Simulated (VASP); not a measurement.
VASP ran on this input.

File KPOINTS:
```
Automatic mesh
0
Gamma
6 6 6
0 0 0
```

### INCAR
```
SYSTEM = GaP
PREC = Accurate
ENCUT = 400
EDIFF = 1E-6
NELM = 100
ALGO = Normal
LREAL = .FALSE.
LASPH = .TRUE.
ISMEAR = 0
SIGMA = 0.05
GGA = PE
LMAXMIX = 4
LWAVE = .FALSE.
LCHARG = .FALSE.
ISIF = 2
IBRON = 2
NSW = 10
POTIM = 0.5
ISYM = 0
```

File POSCAR:
```
GaP
1
    0.0000000000     2.7250000000     2.7250000000
    2.7250000000     0.0000000000     2.7250000000
    2.7250000000     2.7250000000     0.0000000000
Ga P
1 1
Direct
 -0.0128440367   0.0128440367   0.0311926606
  0.2500000000   0.2500000000   0.2500000000
```

POTCAR, in this order: Ga_d P (PBE.64 set). Program: vasp_std.

The resulting files:

Q: Read input and log: which fault does this run have?
(A) ALGO = VeryFast starts from random orbitals with almost no delay (NELMDL = -1)
(B) ISPIN is misspelt, so the run is not spin-polarised
(C) EDIFFG is positive, so the stop tests the energy change and not the forces
(D) IBRION is misspelt, so VASP ignores the line and takes its default

A: D, IBRION is misspelt, so VASP ignores the line and takes its default. The run ends without an error. Against the sound run, the energy per atom (σ→0) rises by 0.042 eV/atom; the pressure increases by 0.54 GPa.

To mend it, set IBRION = 2, set NSW = 40, set EDIFFG = -0.01, remove IBRON, remove POTIM, remove ISYM.

The mended run (PBE GGA, plane waves, VASP's PBE PAW potentials (set 64)) converges, and its OSZICAR ends with
```
   6 F= -.91011286E+01 E0= -.91011286E+01  d E =-.310735E-04
```

The compound is GaP in the zinc blende structure. The cell was not relaxed at this level, atoms are displaced from their ideal sites.
